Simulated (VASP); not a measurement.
Level of theory: PBEsol GGA, VASP's PBE PAW potentials (set 64) (plane waves; VASP 6.6.1).

VASP input:

**KPOINTS**
```
Automatic mesh
0
Gamma
14 14 14
0 0 0
```

**POSCAR**
```
La
1
    0.0000000000     2.5753764786     2.5753764786
    2.5753764786     0.0000000000     2.5753764786
    2.5753764786     2.5753764786     0.0000000000
La
1
Direct
  0.0000000000   0.0000000000   0.0000000000
```

**INCAR**
```
SYSTEM  =  La
PREC  =  Accurate; ENCUT  =  400; LREAL  =  .False.
LASPH  =  .True.
EDIFF  =  1E-7; NELM  =  100; ALGO  =  Normal
LMAXMIX  =  6
ISMEAR  =  -5
GGA  =  PS
ISIF  =  2
LWAVE  =  .False.; LCHARG  =  .True.; LORBIT  =  11
NEDOS  =  601
```

POTCAR, in this order: La (PBE.64 set). Program: vasp_std.

The run wrote:

### OSZICAR
```
       N       E                     dE             d eps       ncg     rms          rms(c)
DAV:   1     0.905185235708E+02    0.90519E+02   -0.32743E+03  1872   0.127E+03
DAV:   2     0.647169942395E+00   -0.89871E+02   -0.89109E+02  2688   0.203E+02
DAV:   3    -0.502913827857E+01   -0.56763E+01   -0.55293E+01  2707   0.821E+01
DAV:   4    -0.536270524867E+01   -0.33357E+00   -0.33171E+00  3420   0.176E+01
DAV:   5    -0.537732038001E+01   -0.14615E-01   -0.14571E-01  3391   0.335E+00    0.235E+00
DAV:   6    -0.535634783844E+01    0.20973E-01   -0.12970E-02  3566   0.108E+00    0.136E+00
DAV:   7    -0.534375089983E+01    0.12597E-01   -0.92084E-03  3312   0.821E-01    0.122E-01
DAV:   8    -0.534358118082E+01    0.16972E-03   -0.67793E-04  3567   0.226E-01    0.161E-02
DAV:   9    -0.534358689492E+01   -0.57141E-05   -0.24303E-05  3552   0.496E-02    0.846E-03
DAV:  10    -0.534358862567E+01   -0.17308E-05   -0.18159E-06  3392   0.159E-02    0.134E-03
DAV:  11    -0.534358852355E+01    0.10212E-06   -0.93670E-08  3648   0.362E-03    0.566E-04
DAV:  12    -0.534358862520E+01   -0.10165E-06   -0.25889E-08  3064   0.192E-03    0.101E-04
DAV:  13    -0.534358863193E+01   -0.67313E-08   -0.88321E-10  3208   0.410E-04
   1 F= -.53435886E+01 E0= -.53435886E+01  d E =0.000000E+00
```

File OUTCAR:
```
------------------------ aborting loop because EDIFF is reached ----------------------------------------
  FORCE on cell =-STRESS in cart. coord.  units (eV):
  Direction    XX          YY          ZZ          XY          YZ          ZX
  --------------------------------------------------------------------------------------
  Total       -0.0672051     -0.0672051     -0.0672051      0.0000000     -0.0000000      0.0000000
  in kB       -3.1518127     -3.1518127     -3.1518127      0.0000000     -0.0000000      0.0000000
  external PRESSURE =      -3.1518127 kB  Pullay stress =       0.0000000 kB
  volume of cell :       34.16
      direct lattice vectors                 reciprocal lattice vectors
     0.000000000  2.575376479  2.575376479    -0.194146372  0.194146372  0.194146372
     2.575376479  0.000000000  2.575376479     0.194146372 -0.194146372  0.194146372
     2.575376479  2.575376479  0.000000000     0.194146372  0.194146372 -0.194146372
 POSITION                                       TOTAL-FORCE (eV/Angst)
 -----------------------------------------------------------------------------------
      0.00000      0.00000      0.00000        -0.000000      0.000000      0.000000
 -----------------------------------------------------------------------------------
    total drift:                                0.000000     -0.000000      0.000000
  FREE ENERGIE OF THE ION-ELECTRON SYSTEM (eV)
  ---------------------------------------------------
  free  energy   TOTEN  =        -5.3435886319 eV

  energy  without entropy=       -5.3435886319  energy(sigma->0) =       -5.34358863

 total charge

# of ion       s       p       d       f       tot
--------------------------------------------------
    1        2.099   5.521   0.959   0.096   8.674
```
(Selected blocks of OUTCAR.)

For a metal the tetrahedron method with Blöchl corrections gives inexact stress and forces.

The structure was generated: La was put into the fcc type (Fm-3m), which need not be its known phase. It was relaxed first, which changed the volume by -9 %.
